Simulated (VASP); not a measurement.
A convergence study with VASP on Si (diamond): one setting is varied, all else stays as given below, so the limit is that of these other settings. The cell's lengths are 1 % over those of the tabulated start and one atom is moved, so it is off equilibrium.

```
CELL_PARAMETERS angstrom
      0.00000     2.74266     2.74266
      2.74266     0.00000     2.74266
      2.74266     2.74266     0.00000
ATOMIC_POSITIONS crystal
  Si 0.00000 0.00000 0.00000
  Si 0.23895 0.26105 0.26105
```

Calculation: PBE GGA, VASP's PBE PAW potentials (set 64) (plane waves; VASP). The tightest run used: 1000 eV cut-off, 9×9×9 Γ-centred mesh, Gaussian smearing of 0.050 eV, potentials Si.

Gaps are read on the run's mesh, which can miss a band edge.

| setting | E (eV/atom) | pressure (GPa) | largest force (eV/Å) | gap on the mesh (eV) | plane waves |
|---|---|---|---|---|---|
| ENCUT = 150 | -5.3646 | -0.72 | 0.790 | 0.319 | 178 |
| ENCUT = 200 | -5.3900 | -0.80 | 0.775 | 0.306 | 283 |
| ENCUT = 250 | -5.4021 | -0.84 | 0.776 | 0.303 | 378 |

Task: These are the cheaper rows. Estimate the results at ENCUT = 1000, and how far the last row shown lies from them.

Result: 
| quantity | tightest run | last row shown is off by |
|---|---|---|
| E (eV/atom) | -5.4120 | 0.0099 |
| pressure (GPa) | -0.66 | -0.18 |
| largest force (eV/Å) | 0.774 | 0.002 |
| gap on the mesh (eV) | 0.299 | 0.004 |

Left out are rungs that failed or repeat a setting and relaxations that didn't move; long series are thinned to 24 rows.

The compound is Si in the diamond structure. The cell was not relaxed at this level, it is distorted from the ideal structure.
